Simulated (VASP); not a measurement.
AlB2 is modelled in the hexagonal space group P6/mmm (No. 191), Pearson symbol hP3. Lattice parameters: a = 3.0063 Å, b = 3.0063 Å, c = 3.2922 Å, α = 90.00°, β = 90.00°, γ = 120.00°. Al on 1a has 12 B at 2.392 Å and 6 Al at 3.006 Å. B on 2d sees 3 B at 1.736 Å and 6 Al at 2.392 Å. (Neighbours: up to the widest gap in distance over summed covalent radii, below 1.35, at either atom; cation-cation and far metal-metal contacts left out.)

These are PBE GGA, VASP's PBE PAW potentials (set 64) (plane waves; VASP 6.6.1) values and carry that method's errors. Run with 600 eV cut-off, 12×12×8 Γ-centred mesh, first-order Methfessel-Paxton smearing of 0.10 eV, potentials Al B.

Other phases were not tried. The cell above is not fully relaxed: it is still under a pressure of about 0.27 GPa, so the volume changes below understate the compression from zero pressure. The cell at 1 GPa also keeps a slightly uneven stress, 1.13 GPa in the plane and 0.86 GPa along c.

Q: The cell is relaxed at 1 GPa. What happens?

A: The volume per atom goes from 8.59 to 8.55 Å³ (-0.4 %), and the cell becomes a = 3.003 Å, b = 3.003 Å, c = 3.286 Å, α = 90.00°, β = 90.00°, γ = 120.00°, space group P6/mmm.

Q: The cell is relaxed at 2 GPa. What happens?

A: The volume per atom goes from 8.59 to 8.51 Å³ (-0.9 %), and the cell becomes a = 2.999 Å, b = 2.999 Å, c = 3.278 Å, α = 90.00°, β = 90.00°, γ = 120.00°, space group P6/mmm.

Failed runs are left out, and for metals the shear rows, which the mesh's noise covers.

The compound is AlB2 in the AlB2 type structure. The electron count is odd and the run is not spin-polarised, which forces a metal.
